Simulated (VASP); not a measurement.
Computed with LDA (Ceperley-Alder, Perdew-Zunger), VASP's LDA PAW potentials (set 64) (plane waves; VASP 6.6.1).

Input for VASP

INCAR:
```
ALGO  =  Normal
EDIFF  =  1E-7
ENCUT  =  400
ICHARG  =  11
ISMEAR  =  0
LASPH  =  T
LCHARG  =  F
LMAXMIX  =  4
LORBIT  =  11
LREAL  =  F
LWAVE  =  F
NELM  =  100
PREC  =  Accurate
SIGMA  =  0.05
SYSTEM  =  YGe
```

File KPOINTS:
```
k-points along high-symmetry lines
8
Line-mode
Reciprocal
  0.000000   0.000000   0.000000 ! GAMMA
 -0.500000   0.500000   0.000000 ! Y

 -0.500000   0.500000   0.000000 ! Y
 -0.289866   0.710134   0.000000 ! C_0

  0.289866   0.289866   0.000000 ! SIGMA_0
  0.000000   0.000000   0.000000 ! GAMMA

  0.000000   0.000000   0.000000 ! GAMMA
  0.000000   0.000000   0.500000 ! Z

  0.000000   0.000000   0.500000 ! Z
  0.289866   0.289866   0.500000 ! A_0

 -0.289866   0.710134   0.500000 ! E_0
 -0.500000   0.500000   0.500000 ! T

 -0.500000   0.500000   0.500000 ! T
 -0.500000   0.500000   0.000000 ! Y

  0.000000   0.000000   0.000000 ! GAMMA
  0.000000   0.500000   0.000000 ! S

  0.000000   0.500000   0.000000 ! S
  0.000000   0.500000   0.500000 ! R

  0.000000   0.500000   0.500000 ! R
  0.000000   0.000000   0.500000 ! Z

  0.000000   0.000000   0.500000 ! Z
 -0.500000   0.500000   0.500000 ! T
```

### POSCAR
```
YGe
10.4940120
  0.1999232389  -0.4999999881   0.0000000000
  0.1999232389   0.4999999881   0.0000000000
  0.0000000000   0.0000000000   0.3707047939
Y Ge
2 2
Cartesian
  0.1999232389   0.3616119921   0.0926761985
  0.1999232389  -0.3616119921   0.2780285954
  0.1999232389   0.0846109248   0.0926761985
  0.1999232389  -0.0846109248   0.2780285954
```

POTCAR, in this order: Y_sv Ge_d (LDA.64 set). Program: vasp_std. Read from the step before: CHGCAR.

Output of the run:

**OSZICAR**
```
       N       E                     dE             d eps       ncg     rms          rms(c)
DAV:   1     0.407603561190E+03    0.40760E+03   -0.21956E+04  6156   0.304E+03
DAV:   2     0.382969286205E+02   -0.36931E+03   -0.35916E+03  5320   0.698E+02
DAV:   3    -0.221694400668E+02   -0.60466E+02   -0.59012E+02  6758   0.181E+02
DAV:   4    -0.275411599907E+02   -0.53717E+01   -0.53046E+01  8384   0.484E+01
DAV:   5    -0.277622139940E+02   -0.22105E+00   -0.22099E+00  7548   0.822E+00
DAV:   6    -0.277689079401E+02   -0.66939E-02   -0.66935E-02  7670   0.133E+00
DAV:   7    -0.277690794321E+02   -0.17149E-03   -0.17149E-03  7506   0.179E-01
DAV:   8    -0.277690848974E+02   -0.54652E-05   -0.54652E-05  8108   0.330E-02
DAV:   9    -0.277690850370E+02   -0.13962E-06   -0.13957E-06  6364   0.442E-03
DAV:  10    -0.277690850421E+02   -0.51523E-08   -0.50768E-08  4588   0.108E-03
   1 F= -.27769085E+02 E0= -.27768244E+02  d E =-.168138E-02
```

**OUTCAR**
```
 val. band max:        5.2958477354   @ k =  -0.4700   0.5300   0.5000

 cond. band min:       5.3141843463   @ k =   0.0000   0.0000   0.1429



 k-point     1 :       0.0000    0.0000    0.0000
  band No.  band energies     occupation
      1     -36.6633      2.00000
      2     -36.5975      2.00000
      3     -19.0528      2.00000
      4     -19.0063      2.00000
      5     -18.9443      2.00000
      6     -18.9306      2.00000
      7     -18.9122      2.00000
      8     -18.9109      2.00000
      9     -18.8916      2.00000
     10     -18.8831      2.00000
     11     -18.8476      2.00000
     12     -18.8461      2.00000
     13     -17.0636      2.00000
     14     -16.8416      2.00000
     15     -16.8323      2.00000
     16     -16.7922      2.00000
     17     -16.6376      2.00000
     18     -16.6324      2.00000
     19      -5.7071      2.00000
     20      -1.7680      2.00000
     21       2.5462      2.00000
     22       3.4040      2.00000
     23       4.1017      2.00000
     24       4.2915      2.00000
     25       5.7175      0.00000
     26       5.9801      0.00000
     27       6.7715      0.00000
     28       7.9637      0.00000
     29       8.2850      0.00000
     30       8.4124      0.00000

 k-point     2 :      -0.0714    0.0714    0.0000
  band No.  band energies     occupation
      1     -36.6625      2.00000
      2     -36.5983      2.00000
      3     -19.0528      2.00000
      4     -19.0072      2.00000
      5     -18.9443      2.00000
      6     -18.9303      2.00000
      7     -18.9123      2.00000
      8     -18.9104      2.00000
      9     -18.8916      2.00000
     10     -18.8827      2.00000
     11     -18.8477      2.00000
     12     -18.8462      2.00000
     13     -17.0597      2.00000
     14     -16.8491      2.00000
     15     -16.8298      2.00000
     16     -16.7851      2.00000
     17     -16.6429      2.00000
     18     -16.6349      2.00000
     19      -5.6873      2.00000
...
```

The density is held fixed in this step, so its total energy and stress have no physical meaning. YGe is a metal here: band 25 is filled at some k-points and empty at others, so the printed "val. band max" and "cond. band min" are only the highest filled and lowest empty levels on the sampled path, not the edges of a gap.

The structure comes from a computed database's YGe entry (Cmcm); how it stands against other phases isn't given here. It was relaxed first, which changed the volume by -6 %.
